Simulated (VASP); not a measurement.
# Al in VASP: single point with PBE

Aim: the single point of Al with PBE.

Everything below comes from runs of VASP 6.6.1. Logs are shortened: lines on timing, memory, paths and dates and some standing lists are left out, and cuts for length are marked.

### Step 1. The cell of the first run

The cell holds a slab with vacuum, 24 atoms: a = 5.728 Å, b = 8.591 Å, c = 18.075 Å, α = 90.00°, β = 90.00°, γ = 90.00°.

### Step 2. Single point, PBE

Input file INCAR:

```
SYSTEM = Al
  ALGO = Normal
  EDIFF = 1E-6
  ENCUT = 520
  GGA = PE
  ISIF = 2
  ISMEAR = -1
  LASPH = .True.
  LCHARG = .False.
  LREAL = Auto
  LWAVE = .False.
  NBANDS = 54
  NELM = 60
  PREC = Accurate
  SIGMA = 0.05
```

Input file KPOINTS:

```
k-points
0
Gamma
  2 1 1
  0 0 0
```

Input file POSCAR:

```
Al
1.0
    5.7275650000      0.0000000000      0.0000000000
    0.0000000000      8.5913470000      0.0000000000
    0.0000000000      0.0000000000     18.0750000000
Al
24
Direct
    0.2500000000      0.1666666667      0.0553250000
    0.7500000000      0.1666666667      0.0553250000
    0.2500000000      0.5000000000      0.0553250000
    0.7500000000      0.5000000000      0.0553250000
    0.2500000000      0.8333333333      0.0553250000
    0.7500000000      0.8333333333      0.0553250000
    0.0000000000      0.0000000000      0.1645139454
    0.5000000000      0.0000000000      0.1645139454
    0.0000000000      0.3333333333      0.1645139454
    0.5000000000      0.3333333333      0.1645139454
    0.0000000000      0.6666666667      0.1645139454
    0.5000000000      0.6666666667      0.1645139454
    0.2500000000      0.1666666667      0.2774438986
    0.7500000000      0.1666666667      0.2774438986
    0.2500000000      0.5000000000      0.2774438986
    0.7500000000      0.5000000000      0.2774438986
    0.2500000000      0.8333333333      0.2774438986
    0.7500000000      0.8333333333      0.2774438986
    0.0000000000      0.0000000000      0.3864899206
    0.5000000000      0.0000000000      0.3864899206
    0.0000000000      0.3333333333      0.3864899206
    0.5000000000      0.3333333333      0.3864899206
    0.0000000000      0.6666666667      0.3864899206
    0.5000000000      0.6666666667      0.3864899206
```

Potentials or basis: VASP PAW PBE potentials, release 64 (Al).

Started as:

```bash
cat potpaw_PBE.64/Al/POTCAR > POTCAR
mpirun -np 1 vasp_std > vasp.out
```

OUTCAR:

```text
SYSTEM = Al
   EDIFF = 1E-6
   ENCUT = 520
   GGA = PE
   ISIF = 2
   ISMEAR = -1
   LASPH = .True.
   LREAL = Auto
   NELM = 60
   PREC = Accurate

 ion  position               nearest neighbor table
   1  0.250  0.167  0.055-   9 2.83  10 2.83   7 2.83   8 2.83   3 2.86   5 2.86   2 2.86   2 2.86

   2  0.750  0.167  0.055-   9 2.83  10 2.83   7 2.83   8 2.83   4 2.86   6 2.86   1 2.86   1 2.86

   3  0.250  0.500  0.055-   9 2.83  10 2.83  11 2.83  12 2.83   1 2.86   5 2.86   4 2.86   4 2.86

   4  0.750  0.500  0.055-   9 2.83  10 2.83  11 2.83  12 2.83   2 2.86   6 2.86   3 2.86   3 2.86

   5  0.250  0.833  0.055-  11 2.83  12 2.83   7 2.83   8 2.83   3 2.86   1 2.86   6 2.86   6 2.86

   6  0.750  0.833  0.055-  11 2.83  12 2.83   7 2.83   8 2.83   4 2.86   2 2.86   5 2.86   5 2.86
[... 31 lines left out ...]
  22  0.500  0.333  0.386-  13 2.83  14 2.83  15 2.83  16 2.83  20 2.86  24 2.86  21 2.86  21 2.86

  23  0.000  0.667  0.386-  17 2.83  18 2.83  15 2.83  16 2.83  19 2.86  21 2.86  24 2.86  24 2.86

  24  0.500  0.667  0.386-  17 2.83  18 2.83  15 2.83  16 2.83  20 2.86  22 2.86  23 2.86  23 2.86

  LATTYP: Found a simple orthorhombic cell.
 ALAT       =     5.7275650000
 B/A-ratio  =     1.4999999127
 C/A-ratio  =     3.1557913354

  Lattice vectors:

 A1 = (   5.7275650000,   0.0000000000,   0.0000000000)
 A2 = (   0.0000000000,   8.5913470000,   0.0000000000)
 A3 = (   0.0000000000,   0.0000000000,  18.0750000000)

Analysis of symmetry for initial positions (statically):
=====================================================================
 Subroutine PRICEL returns following result:

  LATTYP: Found a simple tetragonal cell.
 ALAT       =     2.8637825000
 C/A-ratio  =     6.3115826708

  Lattice vectors:

 A1 = (   2.8637825000,   0.0000000000,   0.0000000000)
 A2 = (   0.0000000000,   2.8637823330,   0.0000000000)
 A3 = (   0.0000000000,   0.0000000000,  18.0750000000)

   6 primitive cells build up your supercell.

 Routine SETGRP: Setting up the symmetry group for a
 simple orthorhombic supercell.

 Subroutine GETGRP returns: Found  4 space group operations
 (whereof  4 operations were pure point group operations)
 out of a pool of  8 trial point group operations.

The static configuration has the point symmetry C_2v.

Analysis of symmetry for dynamics (positions and initial velocities):
=====================================================================
 Subroutine PRICEL returns following result:

  LATTYP: Found a simple tetragonal cell.
 ALAT       =     2.8637825000
 C/A-ratio  =     6.3115826708

  Lattice vectors:

 A1 = (   2.8637825000,   0.0000000000,   0.0000000000)
 A2 = (   0.0000000000,   2.8637823330,   0.0000000000)
 A3 = (   0.0000000000,   0.0000000000,  18.0750000000)

   6 primitive cells build up your supercell.

 Routine SETGRP: Setting up the symmetry group for a
 simple orthorhombic supercell.

 Subroutine GETGRP returns: Found  4 space group operations
 (whereof  4 operations were pure point group operations)
 out of a pool of  8 trial point group operations.

The dynamic configuration has the point symmetry C_2v.

 Subroutine INISYM returns: Found  4 space group operations
 (whereof  4 operations are pure point group operations),
 and found     6 'primitive' translations

----------------------------------------------------------------------------------------

                                     Primitive cell

  volume of cell :     148.2376

  direct lattice vectors                    reciprocal lattice vectors
     2.863782500  0.000000000  0.000000000     0.349188530  0.000000000  0.000000000
     0.000000000  2.863782333  0.000000000     0.000000000  0.349188550  0.000000000
     0.000000000  0.000000000 18.075000000     0.000000000  0.000000000  0.055325035

  length of vectors
     2.863782500  2.863782333 18.075000000     0.349188530  0.349188550  0.055325035

  position of ions in fractional coordinates (direct lattice)
     0.500000000  0.500000000  0.055325000
     0.000000000  1.000000000  0.164513945
     0.500000000  0.500000000  0.277443899
     0.000000000  1.000000000  0.386489921

  ion indices of the primitive-cell ions
   primitive index   ion index
                 1           1
                 2           9
                 3          13
                 4          21

----------------------------------------------------------------------------------------

 KPOINTS: k-points

Automatic generation of k-mesh.
 Grid dimensions read from file:
 generate k-points for:    2    1    1

 Generating k-lattice:

  Cartesian coordinates                     Fractional coordinates (reciprocal lattice)
     0.087297132  0.000000000  0.000000000     0.500000000  0.000000000  0.000000000
     0.000000000  0.116396183  0.000000000     0.000000000  1.000000000  0.000000000
     0.000000000  0.000000000  0.055325035     0.000000000  0.000000000  1.000000000

  Length of vectors
     0.087297132  0.116396183  0.055325035

  Shift w.r.t. Gamma in fractional coordinates (k-lattice)
     0.000000000  0.000000000  0.000000000

 Subroutine IBZKPT returns following result:
 ===========================================

 Found      2 irreducible k-points:

 Following reciprocal coordinates:
            Coordinates               Weight
  0.000000  0.000000  0.000000      1.000000
  0.500000  0.000000  0.000000      1.000000
   k-points           NKPTS =      2   k-points in BZ     NKDIM =      2   number of bands    NBANDS=     54
   number of dos      NEDOS =    301   number of ions     NIONS =     24
   total plane-waves  NPLWV = 430080
   dimension x,y,z NGX =    48 NGY =   64 NGZ =  140
   dimension x,y,z NGXF=    96 NGYF=  128 NGZF=  280
   ions per type =              24
   NGX,Y,Z   is equivalent  to a cutoff of  13.93, 12.38, 12.88 a.u.
   NGXF,Y,Z  is equivalent  to a cutoff of  27.86, 24.77, 25.75 a.u.
 SYSTEM =  Al
   PREC   = accura    normal or accurate (medium, high low for compatibility)
   ISTART =      0    job   : 0-new  1-cont  2-samecut
   ICHARG =      2    charge: 1-file 2-atom 10-const
   ISPIN  =      1    spin polarized calculation?
   LNONCOLLINEAR =      F non collinear calculations
   LSORBIT =      F    spin-orbit coupling
   LASPH  =      T    aspherical Exc in radial PAW
   ENCUT  =  520.0 eV  38.22 Ry    6.18 a.u.  10.65 15.97 33.61*2*pi/ulx,y,z
   NELM   =     60;   NELMIN=  2; NELMDL= -5     # of ELM steps
   EDIFF  = 0.1E-05   stopping-criterion for ELM
   LREAL  =      T    real-space projection
   EDIFFG = 0.1E-04   stopping-criterion for IOM
   NSW    =      0    number of steps for IOM
   IBRION =     -1    ionic relax: 0-MD 1-quasi-New 2-CG
   NFREE  =      0    steps in history (QN), initial steepest desc. (CG)
   ISIF   =      2    stress and relaxation
   ISYM   =      2    0-nonsym 1-usesym 2-fastsym
   POTIM  = 0.5000    time-step for ionic-motion
   TEBEG  =    0.0;   TEEND  =   0.0 temperature during run
   PSTRESS=    0.0 pullay stress
   NELECT =      72.0000    total number of electrons
   NUPDOWN=      -1.0000    fix difference up-down
   EMIN   =  10.00;   EMAX   =-10.00  energy-range for DOS
   EFERMI =   0.00;   METHOD = LEGACY
   ISMEAR =    -1;   SIGMA  =   0.05  broadening in eV -4-tet -1-fermi 0-gaus
   EFERMI_NEDOS =   21; number of points for ismear=-14 and -15
   IALGO  =     38    algorithm
   IMIX   =      4    mixing-type and parameters
     AMIX     =   0.40;   BMIX     =  1.00
     AMIX_MAG =   1.60;   BMIX_MAG =  1.00
  volume/ion in A,a.u.               =      37.06       250.09
  Fermi-wavevector in a.u.,A,eV,Ry     =   0.708189  1.338283  6.823751  0.501532
  Thomas-Fermi vector in A             =   1.794438
   LORBIT       =      0    0 simple, 1 ext, 2 COOP (PROOUT), +10 PAW based schemes
   GGA     = PE    functional components
   LHFCALC =     F    Hartree Fock is set to
   AEXX    =    0.0000 exact exchange contribution
   IVDW    =     0    specifies the selected vdW correction
   LEPSILON=     F    determine dielectric tensor
   LRPA    =     F    only Hartree local field effects (RPA)
 non-spin polarized calculation
  energy-cutoff  :      520.00
  volume of cell :      889.43
 maximum number of plane-waves:     23949
 NGX is ok and might be reduce to    48
   NGX = 21   NGY = 31   NGZ = 67

 number of electron      72.0000000 magnetization

 Free energy of the ion-electron system (eV)
  ---------------------------------------------------
  ext. energy  EPLUGINS =         0.00000000
  ---------------------------------------------------
  free energy    TOTEN  =       -83.29409797 eV

  energy without entropy =      -83.20233078  energy(sigma->0) =      -83.24821438

 E-fermi :   1.2198     XC(G=0):  -5.6042

 val. band max:        0.6287975496   @ k =   0.5000   0.0000   0.0000
 cond. band min:       1.2321483438   @ k =   0.0000   0.0000   0.0000
 fundamental gap:      0.6033507943
 Fermi energy:         1.2197939708

 k-point     1 :       0.0000    0.0000    0.0000
  band No.  band energies     occupation
      1      -9.3944      2.00000
      2      -8.0383      2.00000
      3      -7.4082      2.00000
      4      -7.4082      2.00000
      5      -6.0687      2.00000
      6      -6.0687      2.00000
[... 40 lines left out ...]
     47       3.2055      0.00000
     48       3.2056      0.00000

 k-point     2 :       0.5000    0.0000    0.0000
  band No.  band energies     occupation
      1      -8.2738      2.00000
      2      -8.2738      2.00000
      3      -6.9269      2.00000
      4      -6.9269      2.00000
      5      -6.3038      2.00000
      6      -6.3038      2.00000
[... 40 lines left out ...]
     47       2.7976      0.00000
     48       2.7976      0.00000
 [bands above 48 left out]

------------------------ aborting loop because EDIFF is reached ----------------------------------------

  FORCE on cell =-STRESS in cart. coord.  units (eV):
  Direction    XX          YY          ZZ          XY          YZ          ZX
  --------------------------------------------------------------------------------------
  -------------------------------------------------------------------------------------
  Total      -29.7533157     17.1175095      0.6614714      0.0000000      0.0000000      0.0000000
  in kB      -53.5964913     30.8348306      1.1915494      0.0000000      0.0000000      0.0000000
  external PRESSURE =      -7.1900371 kB  Pullay stress =       0.0000000 kB

 VOLUME and BASIS-vectors are now :
 -----------------------------------------------------------------------------
  energy-cutoff  :      520.00
  volume of cell :      889.43
      direct lattice vectors                 reciprocal lattice vectors
     5.727565000  0.000000000  0.000000000     0.174594265  0.000000000  0.000000000
     0.000000000  8.591347000  0.000000000     0.000000000  0.116396183  0.000000000
     0.000000000  0.000000000 18.075000000     0.000000000  0.000000000  0.055325035

 POSITION                                       TOTAL-FORCE (eV/Angst)
 -----------------------------------------------------------------------------------
      1.43189      1.43189      1.00000        -0.000000     -0.000000     -0.017133
      4.29567      1.43189      1.00000        -0.000000     -0.000000     -0.017133
      1.43189      4.29567      1.00000        -0.000000      0.000000     -0.017133
      4.29567      4.29567      1.00000         0.000000      0.000000     -0.017133
      1.43189      7.15946      1.00000         0.000000      0.000000     -0.017133
      4.29567      7.15946      1.00000        -0.000000      0.000000     -0.017133
[... 16 lines left out ...]
      0.00000      5.72756      6.98581        -0.000000     -0.000000      0.025851
      2.86378      5.72756      6.98581         0.000000     -0.000000      0.025851
 -----------------------------------------------------------------------------------
    total drift:                               -0.000000     -0.000000     -0.012958

  FREE ENERGIE OF THE ION-ELECTRON SYSTEM (eV)
  ---------------------------------------------------
  free  energy   TOTEN  =       -83.2940979705 eV

  energy  without entropy=      -83.2023307817  energy(sigma->0) =      -83.24821438
```

Wall time 3.7 min (1 thread of Intel Xeon 6975P-C, shared host); peak memory 0.75 GiB.

What came out:

- Free energy: -83.2941 eV
- Largest force: 0.026 eV/Å
- Band gap on the k mesh: zero (filled and empty bands touch)

Forces in eV/Å, atoms in the order of the input:
```
Al   0.000  0.000 -0.017
Al   0.000  0.000 -0.017
Al   0.000  0.000 -0.017
Al   0.000  0.000 -0.017
Al   0.000  0.000 -0.017
Al   0.000  0.000 -0.017
Al   0.000  0.000  0.001
Al   0.000  0.000  0.001
Al   0.000  0.000  0.001
Al   0.000  0.000  0.001
Al   0.000  0.000  0.001
Al   0.000  0.000  0.001
Al   0.000  0.000 -0.010
Al   0.000  0.000 -0.010
Al   0.000  0.000 -0.010
Al   0.000  0.000 -0.010
Al   0.000  0.000 -0.010
Al   0.000  0.000 -0.010
Al   0.000  0.000  0.026
Al   0.000  0.000  0.026
Al   0.000  0.000  0.026
Al   0.000  0.000  0.026
Al   0.000  0.000  0.026
Al   0.000  0.000  0.026
```

Caveat: the k points lie up to 0.73 Å⁻¹ apart.
